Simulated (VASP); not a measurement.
These are SCAN meta-GGA, VASP's PBE PAW potentials (set 64) (plane waves; VASP 6.6.1) values and carry that method's errors.

VASP ran on this input.

### INCAR
```
LCHARG = F
ALGO = Normal
ISIF = 3
ISMEAR = 0   # Gaussian
SYSTEM = Na2S
LASPH = T
ENCUT = 520   # plane-wave cut-off (eV)
PREC = Accurate
METAGGA = SCAN
LWAVE = F
NSW = 60   # most ionic steps
SIGMA = 0.05
LREAL = F   # projection in real space or not
EDIFF = 1E-6   # SCF stop (eV)
LMIXTAU = T
EDIFFG = -0.02
NELM = 100   # most electronic steps
IBRION = 2
```

POSCAR:
```
Na2S
1
    0.0000000000     3.2613232811     3.2613232811
    3.2613232811    -0.0000000000     3.2613232811
    3.2613232811     3.2613232811     0.0000000000
Na S
2 1
Direct
  0.2500000000   0.2500000000   0.2500000000
  0.7500000000   0.7500000000   0.7500000000
  1.0000000000   1.0000000000   1.0000000000
```

KPOINTS:
```
kpoints
0
G
  5 5 5
0 0 0
```

POTCAR, in this order: Na_pv S (PBE.64 set). Program: vasp_std.

Output of the run:

File OUTCAR:
```
 ion  position               nearest neighbor table
   1  0.250  0.250  0.250-
   2  0.750  0.750  0.750-
   3  0.000  0.000  0.000-
  LATTYP: Found a face centered cubic cell.
 ALAT       =     6.5226465622
 Subroutine PRICEL returns:
 Original cell was already a primitive cell.
 Subroutine GETGRP returns: Found 48 space group operations
The static configuration has the point symmetry O_h .
The dynamic configuration has the point symmetry O_h .
 Subroutine INISYM returns: Found 48 space group operations
 Subroutine IBZKPT returns following result:
 Found     10 irreducible k-points:

 Following reciprocal coordinates:
            Coordinates               Weight
  0.000000  0.000000  0.000000      1.000000
  0.200000  0.000000  0.000000      8.000000
  0.400000  0.000000  0.000000      8.000000
  0.200000  0.200000  0.000000      6.000000
  0.400000  0.200000  0.000000     24.000000
 -0.400000  0.200000  0.000000     24.000000
 -0.200000  0.200000  0.000000     12.000000
  0.400000  0.400000  0.000000      6.000000
 -0.400000  0.400000  0.000000     12.000000
 -0.400000  0.400000  0.200000     24.000000
   k-points           NKPTS =     10   k-points in BZ     NKDIM =     10   number of bands    NBANDS=     14
   number of dos      NEDOS =    301   number of ions     NIONS =      3
   total plane-waves  NPLWV =  46656
   dimension x,y,z NGX =    36 NGY =   36 NGZ =   36
   dimension x,y,z NGXF=    72 NGYF=   72 NGZF=   72
   ions per type =               2   1
   PREC   = accura    normal or accurate (medium, high low for compatibility)
   ISTART =      0    job   : 0-new  1-cont  2-samecut
   ICHARG =      2    charge: 1-file 2-atom 10-const
   ISPIN  =      1    spin polarized calculation?
   LNONCOLLINEAR =      F non collinear calculations
   LSORBIT =      F    spin-orbit coupling
   INIWAV =      1    electr: 0-lowe 1-rand  2-diag
   ENCUT  =  520.0 eV  38.22 Ry    6.18 a.u.   8.58  8.58  8.58*2*pi/ulx,y,z
   NELM   =    100;   NELMIN=  2; NELMDL= -5     # of ELM steps
   EDIFF  = 0.1E-05   stopping-criterion for ELM
   LREAL  =      F    real-space projection
   NLSPLINE    = F    spline interpolate recip. space projectors
   LMAXMIX     =    2 max onsite mixed and CHGCAR
   VOSKOWN=      0    Vosko Wilk Nusair interpolation
   EDIFFG = -.2E-01   stopping-criterion for IOM
   NSW    =     60    number of steps for IOM
   NBLOCK =      1;   KBLOCK =     60    inner block; outer block
   IBRION =      2    ionic relax: 0-MD 1-quasi-New 2-CG
   NFREE  =      1    steps in history (QN), initial steepest desc. (CG)
   ISIF   =      3    stress and relaxation
   ISYM   =      2    0-nonsym 1-usesym 2-fastsym
   TEIN   =    0.0    initial temperature
   TEBEG  =    0.0;   TEEND  =   0.0 temperature during run
   SMASS  =  -3.00    Nose mass-parameter (am)
   PSTRESS=    0.0 pullay stress
   NELECT =      20.0000    total number of electrons
   EFERMI =   0.00;   METHOD = LEGACY
   ISMEAR =     0;   SIGMA  =   0.05  broadening in eV -4-tet -1-fermi 0-gaus
   IALGO  =     38    algorithm
   LDIAG  =      T    sub-space diagonalisation (order eigenvalues)
   IMIX   =      4    mixing-type and parameters
     AMIX     =   0.40;   BMIX     =  1.00
     AMIX_MAG =   1.60;   BMIX_MAG =  1.00
     AMIN     =   0.10
   METAGGA = SCAN    functional components
   VOSKOWN =     0    Vosko Wilk Nusair interpolation
   LHFCALC =     F    Hartree Fock is set to
   LHFONE  =     F    Hartree Fock one center treatment
   AEXX    =    0.0000 exact exchange contribution
   IVDW    =     0    specifies the selected vdW correction
   LEPSILON=     F    determine dielectric tensor
   LRPA    =     F    only Hartree local field effects (RPA)
...
```

OSZICAR:
```
       N       E                     dE             d eps       ncg     rms          rms(c)
DAV:   1     0.136696257810E+03    0.13670E+03   -0.10884E+04   280   0.153E+03
DAV:   2    -0.110979265348E+02   -0.14779E+03   -0.14606E+03   292   0.392E+02
DAV:   3    -0.244070825166E+02   -0.13309E+02   -0.12651E+02   388   0.106E+02
DAV:   4    -0.246518804817E+02   -0.24480E+00   -0.24465E+00   322   0.157E+01
DAV:   5    -0.246568330237E+02   -0.49525E-02   -0.49520E-02   384   0.232E+00    0.386E+00
DAV:   6    -0.218838908987E+02    0.27729E+01   -0.21806E+00   310   0.133E+01    0.368E+00
DAV:   7    -0.215055517283E+02    0.37834E+00   -0.28708E-01   286   0.757E+00    0.229E+00
DAV:   8    -0.227210598055E+02   -0.12155E+01   -0.87225E-01   280   0.578E+00    0.107E+00
DAV:   9    -0.218633642398E+02    0.85770E+00   -0.48318E-01   280   0.549E+00    0.555E-01
DAV:  10    -0.218340055319E+02    0.29359E-01   -0.14198E-01   280   0.442E+00    0.407E-01
DAV:  11    -0.218639945157E+02   -0.29989E-01   -0.87387E-03   292   0.128E+00    0.330E-01
DAV:  12    -0.218649963996E+02   -0.10019E-02   -0.37913E-04   392   0.294E-01    0.290E-01
DAV:  13    -0.218824825348E+02   -0.17486E-01   -0.47531E-02   280   0.278E+00    0.119E-01
DAV:  14    -0.218830957232E+02   -0.61319E-03   -0.14043E-03   328   0.434E-01    0.162E-01
DAV:  15    -0.218831443918E+02   -0.48669E-04   -0.20413E-05   334   0.696E-02    0.170E-01
DAV:  16    -0.218832266231E+02   -0.82231E-04   -0.45673E-04   280   0.270E-01    0.151E-01
DAV:  17    -0.218831898024E+02    0.36821E-04   -0.20778E-04   280   0.202E-01    0.930E-02
DAV:  18    -0.218831851190E+02    0.46834E-05   -0.10297E-04   292   0.146E-01    0.507E-02
DAV:  19    -0.218831562101E+02    0.28909E-04   -0.13400E-05   286   0.506E-02    0.417E-02
DAV:  20    -0.218831095476E+02    0.46662E-04   -0.82727E-05   280   0.117E-01    0.249E-02
DAV:  21    -0.218830490332E+02    0.60514E-04   -0.13576E-05   280   0.566E-02    0.582E-03
DAV:  22    -0.218830660541E+02   -0.17021E-04   -0.67139E-05   280   0.109E-01    0.595E-03
DAV:  23    -0.218830784020E+02   -0.12348E-04   -0.43263E-06   280   0.305E-02    0.640E-03
DAV:  24    -0.218830942637E+02   -0.15862E-04   -0.31535E-06   280   0.227E-02    0.422E-03
DAV:  25    -0.218830988971E+02   -0.46334E-05   -0.46163E-07   212   0.109E-02    0.269E-03
DAV:  26    -0.218831005463E+02   -0.16492E-05   -0.20490E-07   206   0.647E-03    0.170E-03
DAV:  27    -0.218831030832E+02   -0.25368E-05   -0.32695E-08   140   0.259E-03    0.289E-04
DAV:  28    -0.218831036558E+02   -0.57259E-06   -0.14791E-08   140   0.156E-03
   1 F= -.21883104E+02 E0= -.21883104E+02  d E =-.218831E+02
       N       E                     dE             d eps       ncg     rms          rms(c)
DAV:   1    -0.219096138101E+02   -0.26511E-01   -0.63267E-01   340   0.142E+01    0.109E+00
DAV:   2    -0.218913067644E+02    0.18307E-01   -0.26994E-02   280   0.221E+00    0.517E-01
DAV:   3    -0.218864777286E+02    0.48290E-02   -0.84835E-03   280   0.137E+00    0.246E-01
DAV:   4    -0.218867300696E+02   -0.25234E-03   -0.14719E-03   280   0.516E-01    0.169E-01
DAV:   5    -0.218855362453E+02    0.11938E-02   -0.22061E-03   280   0.708E-01    0.755E-02
DAV:   6    -0.218866814109E+02   -0.11452E-02   -0.16804E-03   280   0.585E-01    0.147E-02
DAV:   7    -0.218867017535E+02   -0.20343E-04   -0.71904E-05   280   0.108E-01    0.121E-02
DAV:   8    -0.218867028971E+02   -0.11437E-05   -0.44863E-06   292   0.255E-02    0.125E-02
DAV:   9    -0.218867274038E+02   -0.24507E-04   -0.13296E-05   280   0.476E-02    0.324E-03
DAV:  10    -0.218867271526E+02    0.25127E-06   -0.28400E-06   280   0.222E-02
   2 F= -.21886727E+02 E0= -.21886727E+02  d E =-.362350E-02
       N       E                     dE             d eps       ncg     rms          rms(c)
DAV:   1    -0.218870326667E+02   -0.30526E-03   -0.63907E-03   340   0.144E+00    0.108E-01
DAV:   2    -0.218868730371E+02    0.15963E-03   -0.26559E-04   280   0.226E-01    0.516E-02
DAV:   3    -0.218868484031E+02    0.24634E-04   -0.90243E-05   280   0.139E-01    0.242E-02
DAV:   4    -0.218868535490E+02   -0.51458E-05   -0.15317E-05   280   0.523E-02    0.176E-02
DAV:   5    -0.218868527796E+02    0.76940E-06   -0.28694E-05   280   0.800E-02    0.887E-03
DAV:   6    -0.218868638183E+02   -0.11039E-04   -0.32010E-05   280   0.786E-02    0.198E-03
DAV:   7    -0.218868634994E+02    0.31893E-06   -0.16107E-06   272   0.157E-02
   3 F= -.21886863E+02 E0= -.21886863E+02  d E =-.375984E-02
```

OUTCAR:
```
------------------------ aborting loop because EDIFF is reached ----------------------------------------
  FORCE on cell =-STRESS in cart. coord.  units (eV):
  Direction    XX          YY          ZZ          XY          YZ          ZX
  --------------------------------------------------------------------------------------
  Total       -0.0332240     -0.0332240     -0.0332240      0.0000000      0.0000000     -0.0000000
  in kB       -0.7800229     -0.7800229     -0.7800229      0.0000000      0.0000000     -0.0000000
  external PRESSURE =      -0.7800229 kB  Pullay stress =       0.0000000 kB
  volume of cell :       68.24
      direct lattice vectors                 reciprocal lattice vectors
     0.000000000  3.243458650  3.243458650    -0.154156428  0.154156428  0.154156428
     3.243458650  0.000000000  3.243458650     0.154156428 -0.154156428  0.154156428
     3.243458650  3.243458650  0.000000000     0.154156428  0.154156428 -0.154156428
 POSITION                                       TOTAL-FORCE (eV/Angst)
 -----------------------------------------------------------------------------------
      1.62173      1.62173      1.62173         0.000000      0.000000      0.000000
      4.86519      4.86519      4.86519        -0.000000     -0.000000     -0.000000
      0.00000      0.00000      0.00000        -0.000000     -0.000000     -0.000000
 -----------------------------------------------------------------------------------
    total drift:                                0.000000      0.000000      0.000000
  FREE ENERGIE OF THE ION-ELECTRON SYSTEM (eV)
  ---------------------------------------------------
  free  energy   TOTEN  =       -21.8868634994 eV

  energy  without entropy=      -21.8868634994  energy(sigma->0) =      -21.88686350

 reached required accuracy - stopping structural energy minimisation
```
(Selected blocks of OUTCAR.)

CONTCAR:
```
Na2S
   1.00000000000000
     0.0000000000000000    3.2434586500252003    3.2434586500252003
     3.2434586500252003    0.0000000000000000    3.2434586500252003
     3.2434586500252003    3.2434586500252003    0.0000000000000000
  Na              S
     2     1
Direct
     0.2500000000000000    0.2500000000000000    0.2500000000000000
     0.7500000000000000    0.7500000000000000    0.7500000000000000
     0.0000000000000000    0.0000000000000000    0.0000000000000000
```

The compound is Na2S in the antifluorite structure. This run relaxes it. Symmetry was kept, so distortions that lower it aren't found.
